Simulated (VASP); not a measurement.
**SrTe (relaxed from the rock salt structure, space group Fm-3m): computed properties**

Method: PBEsol GGA, VASP's PBE PAW potentials (set 64) (plane waves; VASP).

```
Property                                                                                                           Value
---------------------------------------------  -------------------------------------------------------------------------
space group                                                                                                  Fm-3m (225)
cell                                           a = 6.617 Å, b = 6.617 Å, c = 6.617 Å, α = 90.00°, β = 90.00°, γ = 90.00°
volume per atom                                                                                           36.22 Å^3/atom
band gap (over mesh and band path)                                                                               1.55 eV
smallest direct gap (over mesh and band path)                                                                    2.32 eV
band-edge character                                                                                     indirect, Γ to X
density                                                                                                       4.93 g/cm³
```

```cif
data_Sr4Te4
_chemical_formula_sum 'Sr4 Te4'
_space_group_name_H-M_alt 'Fm-3m'
_space_group_IT_number 225
_space_group_name_Hall '-F 4 2 3'
_cell_length_a 6.61731
_cell_length_b 6.61731
_cell_length_c 6.61731
_cell_angle_alpha 90.000
_cell_angle_beta 90.000
_cell_angle_gamma 90.000
loop_
_atom_site_label
_atom_site_type_symbol
_atom_site_symmetry_multiplicity
_atom_site_Wyckoff_symbol
_atom_site_fract_x
_atom_site_fract_y
_atom_site_fract_z
_atom_site_occupancy
Sr1 Sr 4 a 0.00000 0.00000 0.00000 1
Te1 Te 4 b 0.50000 0.50000 0.50000 1
```
(The calculation used a cell of 2 atoms; values per cell refer to that cell.)

Unless said otherwise, spin-orbit coupling is left out, though it shifts the bands of the heavy elements here.

The structure was generated: SrTe was put into the rock salt type (Fm-3m), which need not be its known phase. It was relaxed first, which changed the volume by -22 %. Symmetry was kept, so distortions that lower it aren't found.
